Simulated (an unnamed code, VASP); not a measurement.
# GaPH4 (GaP wire along [110], 2 atoms a period, H-terminated) in two plane-wave programs, part 2 of 2

Wanted: the spread between two codes on one cell, functional and k mesh. Of the first pair: The structure shown is the start of the unnamed-code relaxation below; VASP solves that cell, so the two are compared at the walk's first step.

VASP 6.6.1 and the unnamed code.

So far: Set-up; the unnamed code: relaxation, PBE; VASP: single point, PBE, start cell, pair 1.

### Step 3. VASP: single point, PBE, start cell, pair 1 (continued)

Level of this step: PBE; plane waves and PAW (H, Ga_d, P) (VASP).

Numbers of over 12 decimals in the logs are rounded to 6 here.

OUTCAR, selected parts (step 3):

```text
ion  position               nearest neighbor table
   1  0.343  0.362  0.000-   5 1.58
   2  0.657  0.376  0.500-   6 1.43
   3  0.657  0.624  0.500-   6 1.43
   4  0.343  0.638  0.000-   5 1.58
   5  0.435  0.500  0.000-   1 1.58   4 1.58   6 2.39   6 2.39
   6  0.574  0.500  0.500-   2 1.43   3 1.43   5 2.39   5 2.39

  LATTYP: Found a simple orthorhombic cell.
 ALAT       =     3.8961580000
 B/A-ratio  =     2.4074999012
 C/A-ratio  =     2.5448146610

 Subroutine GETGRP returns: Found  4 space group operations
 (whereof  4 operations were pure point group operations)

The static configuration has the point symmetry C_2v.

 Found     11 irreducible k-points:

   k-points           NKPTS =     11   k-points in BZ     NKDIM =     11   number of bands    NBANDS=     17

   dimension x,y,z NGX =    70 NGY =   64 NGZ =   28
   dimension x,y,z NGXF=   140 NGYF=  128 NGZF=   56

   ENCUT  =  400.0 eV  29.40 Ry    5.42 a.u.  16.17 15.30  6.35*2*pi/ulx,y,z

   NELECT =      22.0000    total number of electrons

 k-points in reciprocal lattice and weights: Automatic mesh
   0.00000000  0.00000000  0.00000000       0.048
   0.00000000  0.00000000  0.04761905       0.095
   0.00000000  0.00000000  0.09523810       0.095
   0.00000000  0.00000000  0.14285714       0.095
   0.00000000  0.00000000  0.19047619       0.095
   0.00000000  0.00000000  0.23809524       0.095
   0.00000000  0.00000000  0.28571429       0.095
   0.00000000  0.00000000  0.33333333       0.095
   0.00000000  0.00000000  0.38095238       0.095
   0.00000000  0.00000000  0.42857143       0.095
   0.00000000  0.00000000  0.47619048       0.095

 average (electrostatic) potential at core
       1 -38.6446       2 -41.6113       3 -41.6113       4 -38.6446       5 -72.9411
       6 -92.4206

 E-fermi :  -3.0034

 k-point     1 :       0.0000    0.0000    0.0000
  band No.  band energies     occupation
    ...
      7     -10.0678      2.00000
      8      -9.6304      2.00000
      9      -6.0955      2.00000
     10      -5.6171      2.00000
     11      -5.0170      2.00000
     12      -0.9899      0.00000
     13      -0.2858      0.00000
     14       0.2912      0.00000
     15       0.8521      0.00000
     16       1.0246      0.00000
    ...

 k-point     2 :       0.0000    0.0000    0.0476
  band No.  band energies     occupation
    ...
      7     -10.0641      2.00000
      8      -9.6253      2.00000
      9      -6.1123      2.00000
     10      -5.6119      2.00000
     11      -5.1118      2.00000
     12      -0.8428      0.00000
     13      -0.2755      0.00000
     14       0.3005      0.00000
     15       0.8499      0.00000
     16       1.0439      0.00000
    ...

 k-point     3 :       0.0000    0.0000    0.0952
  band No.  band energies     occupation
    ...
      7     -10.0544      2.00000
      8      -9.6102      2.00000
      9      -6.1737      2.00000
     10      -5.5966      2.00000
     11      -5.3422      2.00000
     12      -0.4505      0.00000
     13      -0.2458      0.00000
     14       0.3270      0.00000
     15       0.8360      0.00000
     16       1.1027      0.00000
    ...

  Total       -0.6481731     -1.2848101      0.0604834      0.0000000      0.0000000      0.0000000
  in kB       -2.8659558     -5.6809034      0.2674329      0.0000000      0.0000000      0.0000000
  external PRESSURE =      -2.7598088 kB  Pullay stress =       0.0000000 kB

  energy-cutoff  :      400.00
  volume of cell :      362.35
      direct lattice vectors                 reciprocal lattice vectors
     9.915000000  0.000000000  0.000000000     0.100857287  0.000000000  0.000000000
     0.000000000  9.380000000  0.000000000     0.000000000  0.106609808  0.000000000
     0.000000000  0.000000000  3.896158000     0.000000000  0.000000000  0.256663102

 POSITION                                       TOTAL-FORCE (eV/Angst)
 -----------------------------------------------------------------------------------
      3.40000      3.39993      0.00000         0.399658     -0.054044     -0.000000
      6.51532      3.52241      1.94808         0.231438      0.515190      0.000000
      6.51532      5.85759      1.94808         0.231438     -0.515190      0.000000
      3.40000      5.98007      0.00000         0.399658      0.054044      0.000000
      4.31221      4.69000      0.00000        -0.820548     -0.000000      0.000000
      5.68971      4.69000      1.94808        -0.441645     -0.000000      0.000000
 -----------------------------------------------------------------------------------
    total drift:                                0.000092     -0.000000     -0.000006

  FREE ENERGIE OF THE ION-ELECTRON SYSTEM (eV)
  ---------------------------------------------------
  free  energy   TOTEN  =       -21.6346809544 eV

  energy  without entropy=      -21.6346809544  energy(sigma->0) =      -21.63468095

 total charge
# of ion       s       p       d       tot
------------------------------------------
    1        0.532   0.009   0.000   0.540
    2        0.558   0.022   0.000   0.580
    3        0.558   0.022   0.000   0.580
    4        0.532   0.009   0.000   0.540
    5        0.863   0.944   9.997  11.804
    6        1.000   1.569   0.000   2.569
--------------------------------------------------
tot          4.042   2.574   9.997  16.613

[... 3 further parts left out ...]
```

### Step 4. Side by side

Known differences besides the potentials themselves: the cutoff is 420 eV in the unnamed code and 400 eV in VASP. Total energies have different zeros and are not compared.

Forces (eV/Å; atoms numbered as in POSCAR):

| atom | unnamed code x, y, z | VASP x, y, z |
| --- | --- | --- |
| H1 | 0.389, -0.064, 0.000 | 0.400, -0.054, 0.000 |
| H2 | 0.244, 0.500, 0.000 | 0.231, 0.515, 0.000 |
| H3 | 0.244, -0.500, 0.000 | 0.231, -0.515, 0.000 |
| H4 | 0.389, 0.064, 0.000 | 0.400, 0.054, 0.000 |
| Ga5 | -0.790, 0.000, 0.000 | -0.821, 0.000, 0.000 |
| P6 | -0.475, 0.000, 0.000 | -0.442, 0.000, 0.000 |

The forces differ by 13 meV/Å r.m.s., which is 4.2 % of the r.m.s. force of 0.319 eV/Å (both taken over all components).

### Step 5. The unnamed code: relaxation, PBE

This run makes the geometry at which the two programs are then compared. The cell compared in this pair holds 368.86 Å³, against 362.35 Å³ for the pair before.

The structure compared here is the end of the unnamed-code relaxation.

This is the run of step 2 again, met here at its other cell.

### Step 6. VASP: single point, PBE, cell relaxed in part, pair 2

The same cell, functional, mesh and smearing now go to VASP, with its own data sets.

Input file INCAR:

```
SYSTEM = GaPH4
PREC = Accurate
ENCUT = 500
EDIFF = 1E-06
NELM = 120
ISMEAR = -1
SIGMA = 0.05
LREAL = .FALSE.
ALGO = Normal
GGA = PE
NBANDS = 17
LORBIT = 11
LWAVE = .FALSE.
LCHARG = .FALSE.
ISIF = 2
LASPH = .TRUE.
GGA_COMPAT = .FALSE.
EFERMI = MIDGAP
KPAR = 2
```

Input file POSCAR:

```
GaPH4
1.0
    9.9150000000      0.0000000000      0.0000000000
    0.0000000000      9.3800000000      0.0000000000
    0.0000000000      0.0000000000      3.9661700901
H Ga P
4 1 1
Direct
    0.3522639353      0.3530354142      0.0000000000
    0.6571966825      0.3851468804      0.5000000000
    0.6571966825      0.6148531196      0.5000000000
    0.3522639353      0.6469645858      0.0000000000
    0.4258291131      0.5000000000      0.0000000000
    0.5640822763      0.5000000000      0.5000000000
```

Input file KPOINTS:

```
Automatic mesh
0
Gamma
1 1 21
0 0 0
```

PAW data sets: H, Ga_d and P (PBE family, release 64).

On the command line:

```bash
$ mpirun -np 2 vasp_std
```

Output:

```text
[... set-up lines as in an earlier step ...]
 entering main loop
       N       E                     dE             d eps       ncg     rms          rms(c)
DAV:   1     0.920461705161E+02    0.92046E+02   -0.83487E+03   438   0.919E+02
DAV:   2    -0.121324083837E+02   -0.10418E+03   -0.10152E+03   450   0.187E+02
DAV:   3    -0.228799811614E+02   -0.10748E+02   -0.10730E+02   529   0.651E+01
DAV:   4    -0.231588210899E+02   -0.27884E+00   -0.27874E+00   542   0.121E+01
[...]
DAV:  18    -0.217947707397E+02   -0.89510E-05   -0.12470E-06   320   0.438E-03    0.298E-04
DAV:  19    -0.217947725276E+02   -0.17879E-05   -0.16914E-07   377   0.238E-03    0.246E-04
DAV:  20    -0.217947734494E+02   -0.92178E-06   -0.16550E-07   337   0.149E-03
   1 F= -.21794773E+02 E0= -.21794773E+02  d E =-.906254E-18
```

OUTCAR, selected parts (step 6):

```text
  Total       -0.1212381     -0.1147141     -0.0266506      0.0000000      0.0000000      0.0000000
  in kB       -0.5266024     -0.4982651     -0.1157580      0.0000000      0.0000000      0.0000000
  external PRESSURE =      -0.3802085 kB  Pullay stress =       0.0000000 kB

 POSITION                                       TOTAL-FORCE (eV/Angst)
 -----------------------------------------------------------------------------------
      3.49270      3.31147      0.00000         0.006873      0.015348     -0.000000
      6.51611      3.61268      1.98309        -0.015124      0.016794     -0.000000
      6.51611      5.76732      1.98309        -0.015124     -0.016794      0.000000
      3.49270      6.06853      0.00000         0.006873     -0.015348     -0.000000
      4.22210      4.69000      0.00000        -0.028374     -0.000000     -0.000000
      5.59288      4.69000      1.98309         0.044875     -0.000000     -0.000000
 -----------------------------------------------------------------------------------
    total drift:                                0.000375      0.000000      0.000007

  FREE ENERGIE OF THE ION-ELECTRON SYSTEM (eV)
  ---------------------------------------------------
  free  energy   TOTEN  =       -21.7947734494 eV

  energy  without entropy=      -21.7947734494  energy(sigma->0) =      -21.79477345

[... 1 part as in an earlier step ...]

[... 2 further parts left out ...]
[key lines of the parts left out:]
E-fermi :  -2.9867
```

### Step 7. Differences

What differs besides the data sets and the points named for the pairs above, as far as they apply: the cutoff is 420 eV in the unnamed code and 500 eV in VASP; the unnamed code's pressure holds a Pulay correction, VASP's none. Total energies have different zeros and are not compared.

Compared:

| quantity | unnamed code | VASP | difference |
| --- | --- | --- | --- |
| pressure (GPa) | 0.01 | -0.04 | +0.05 |
| gap on the k mesh (eV) | 4.008 | 4.001 | +0.007 |

The largest component of a force difference here is 52 meV/Å. A gap on the mesh is an upper bound, since the band edges may lie between its points.

### Step 8. Outcome

* r.m.s. force difference (single point, PBE, start cell, pair 1): 4.2 % of the r.m.s. force
* r.m.s. force difference (single point, PBE, cell relaxed in part, pair 2): 19 meV/Å

In words: The r.m.s. force difference is 19 meV/Å (single point, PBE, cell relaxed in part, pair 2), beyond the 12 meV/Å picked in this series as the mark of a large difference. What causes the difference of the single point, PBE, start cell, pair 1 pair stays open here. What causes the difference of the single point, PBE, cell relaxed in part, pair 2 pair stays open here. How closely two codes agree says nothing of how well the functional describes the real material.

[Lines on the potential files, build, host, timing and source positions are cut from VASP's logs without a mark.]

[Logs are printed without paths, hosts, clocks, repeated set-up lines and the standing remarks that a program may print on its own settings, such as how far it seeks lower states.]

[Hosts, paths, dates, database ids (printed as entryN), source tags and the programs' standing remarks are cut or masked in the printed files.]

[VASP runs that did not converge can be left out without a line of their own.]
